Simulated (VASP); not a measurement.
VASP runs on GaSb (space group F-43m) share one base input (PBE GGA, plane waves, VASP's PBE PAW potentials (set 64)) and change the settings named in each case.

**INCAR**
```
SYSTEM  =  GaSb
PREC  =  Accurate; ENCUT  =  300; LREAL  =  .FALSE.
LASPH  =  .TRUE.
EDIFF  =  1E-6; NELM  =  100; ALGO  =  Normal
LMAXMIX  =  4
ISMEAR  =  0; SIGMA  =  0.1
GGA  =  PE
ISIF  =  2
LWAVE  =  .FALSE.; LCHARG  =  .FALSE.
```

### KPOINTS
```
Automatic mesh
0
Gamma
9 9 9
0 0 0
```

### POSCAR
```
GaSb
1
    0.0000000000     3.0557170000     3.0557170000
    3.0557170000     0.0000000000     3.0557170000
    3.0557170000     3.0557170000     0.0000000000
Ga Sb
1 1
Direct
  0.0000000000   0.0000000000   0.0000000000
  0.7500000000   0.7500000000   0.7500000000
```

POTCAR, in this order: Ga_d Sb (PBE.64 set). Program: vasp_std.

| change | E(σ→0) (eV/atom) | pressure (GPa) | −TS (eV) |
|---|---|---|---|
| base run | -3.6737 | 2.51 | -0.0002 |
| GGA removed, POTCAR Ga_d Sb (LDA.64 set) | -4.3325 | -1.48 | -0.0002 |
| GGA_COMPAT = .FALSE., LNONCOLLINEAR = .TRUE., LSORBIT = .TRUE., MAGMOM = 0.0 0.0 0.0 0.0 0.0 0.0, program vasp_ncl | -3.7073 | ? | -0.0002 |
| KPOINTS 2×2×2 Γ-centred mesh | -2.4756 | 10.16 | -0.0216 |

Fill in the missing entries.

- GGA_COMPAT = .FALSE., LNONCOLLINEAR = .TRUE., LSORBIT = .TRUE., MAGMOM = 0.0 0.0 0.0 0.0 0.0 0.0, program vasp_ncl, pressure (GPa): 2.58

Energies of different potentials or functionals have different zeros.  Unless said otherwise, spin-orbit coupling is left out, though it shifts the bands of the heavy elements here. At 300 eV the pressure can carry a Pulay error.

Left out are runs that ran out of time, are held back, or changed the cell or the kind of run, fixed moments of cells without a moment, rows past the twelfth, gaps on odd meshes, pressures of charged cells and columns that move by less than the noise.

The structure comes from a computed database's GaSb entry; how it stands against other phases isn't given here. The cell was not relaxed at this level, its lattice was scaled by up to 2.5 %.
